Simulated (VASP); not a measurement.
Computed with PBE GGA, VASP's PBE PAW potentials (set 64) (plane waves; VASP).

Input for VASP

POSCAR:
```
SrCl2
1
    0.0000000000     3.3910150174     3.3910150174
    3.3910150174     0.0000000000     3.3910150174
    3.3910150174     3.3910150174     0.0000000000
Sr Cl
1 2
Direct
  0.0000000000   0.0000000000   0.0000000000
  0.2500000000   0.2500000000   0.2500000000
  0.7500000000   0.7500000000   0.7500000000
```

### INCAR
```
SYSTEM = SrCl2
PREC = Accurate
ENCUT = 480
EDIFF = 1E-7
NELM = 100
ALGO = Normal
LREAL = .FALSE.
LASPH = .TRUE.
ISMEAR = 0
SIGMA = 0.05
GGA = PE
LMAXMIX = 4
LWAVE = .FALSE.
LCHARG = .FALSE.
ISIF = 3
IBRION = 2
NSW = 40
EDIFFG = -0.01
PSTRESS = 50
```

### KPOINTS
```
Automatic mesh
0
Gamma
6 6 6
0 0 0
```

POTCAR, in this order: Sr_sv Cl (PBE.64 set). Program: vasp_std.

Task: Predict the energy per atom (σ→0) and band gap (on the k-mesh).

Result: 
| Item | Result |
|---|---|
| energy per atom (σ→0) | -4.218 eV/atom |
| band gap (on the k-mesh) | 5.45 eV |

### OSZICAR
```
...
DAV:   8    -0.126513654321E+02   -0.72782E-04   -0.69008E-02   600   0.155E+00    0.373E-01
DAV:   9    -0.126526716209E+02   -0.13062E-02   -0.21741E-03   752   0.322E-01    0.143E-01
DAV:  10    -0.126539606681E+02   -0.12890E-02   -0.11026E-03   560   0.220E-01    0.413E-02
DAV:  11    -0.126540504359E+02   -0.89768E-04   -0.11587E-04   752   0.611E-02    0.410E-02
DAV:  12    -0.126540591250E+02   -0.86891E-05   -0.14889E-05   632   0.225E-02    0.127E-02
DAV:  13    -0.126540622476E+02   -0.31226E-05   -0.60651E-06   648   0.145E-02    0.472E-03
DAV:  14    -0.126540621512E+02    0.96357E-07   -0.30214E-07   640   0.371E-03
   1 F= -.10220298E+02 E0= -.10220298E+02  d E =-.102203E+02
```

The compound is SrCl2 in the fluorite structure. It was relaxed first under an external pressure of 5 GPa. With PSTRESS set, F and E0 in the last line of OSZICAR are enthalpies, which include the PV term; the energy per atom in the result leaves it out.
